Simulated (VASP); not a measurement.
Ab initio molecular dynamics of Ru, 16 atoms on a 1×1×1 Γ-centred mesh, 50 steps of 2 fs from the perfect lattice with velocities for 300 K (Nosé-Hoover thermostat). Computed with PBE GGA, VASP's PBE PAW potentials (set 64) (plane waves; VASP).

Last frame:

```xyz
16
Lattice="2.7100 -4.6939 0.0000 2.7100 4.6939 0.0000 0.0000 0.0000 8.5600" Properties=species:S:1:pos:R:3 pbc="T T T"
Ru     1.3376     0.6927     0.8917
Ru     1.3520     0.7083     5.1305
Ru     2.7110     3.1854     1.0242
Ru     2.6407     3.2840     5.7713
Ru     2.7837    -1.6202     1.3411
Ru     2.7081    -1.6434     5.3900
Ru     4.0872     0.9015     0.9775
Ru     4.0212     0.7792     5.2122
Ru     1.3938    -0.7990     3.3115
Ru     1.5079    -0.8183     7.6253
Ru     2.6576     1.6437     3.0049
Ru     2.7015     1.5296     7.3673
Ru     2.6625    -3.1532     3.1014
Ru     2.7659    -3.3072     7.2406
Ru     4.1161    -0.7364     3.3722
Ru     3.9132    -0.6466     7.7183
```

Task: Give the radial distribution function of this frame (0.1 Å smoothing).

Result: 
```
r (Å) | g(r)
    0.900 |  0.00
    1.000 |  0.00
    1.100 |  0.00
    1.200 |  0.00
    1.300 |  0.00
    1.400 |  0.00
    1.500 |  0.00
    1.600 |  0.00
    1.700 |  0.00
    1.800 |  0.00
    1.900 |  0.00
    2.000 |  0.00
    2.100 |  0.02
    2.200 | # 0.18
    2.300 | #### 0.62
    2.400 | ######### 1.25
    2.500 | ################# 2.33
    2.600 | ########################### 3.80
    2.700 | ############################## 4.20
    2.800 | ###################### 3.08
    2.900 | ########### 1.60
    3.000 | ##### 0.67
    3.100 | ## 0.29
    3.200 | # 0.19
    3.300 | # 0.16
    3.400 | ## 0.21
    3.500 | ### 0.38
    3.600 | #### 0.61
    3.700 | ##### 0.73
    3.800 | ##### 0.69
    3.900 | #### 0.62
    4.000 | #### 0.58
    4.100 | #### 0.53
    4.200 | #### 0.53
    4.300 | #### 0.60
    4.400 | ###### 0.88
    4.500 | ########### 1.50
    4.600 | ################ 2.18
    4.700 | ################# 2.36
    4.800 | ############## 2.03
    4.900 | ########### 1.49
    5.000 | ######## 1.06
```
The highest peak lies at 2.70 Å.

Over the second half of the run the temperature averaged 302 K and the pressure 18.4 GPa; the conserved energy drifted by 0.1 meV/atom. The run is too short for converged averages, and the Γ point alone samples so small a cell crudely. With this sampling the hcp lattice distorts: the cell's electronic free energy falls from −131.19 eV for the perfect lattice to −132.39 eV later in the run, whereas vibration about a stable lattice would raise it. The curve describes this distorted frame; its peak widths and the pressure are not those of real hcp Ru at 300 K.

The cell is a supercell, built from Ru (hcp). Its lattice is the typed one, not relaxed at this level.
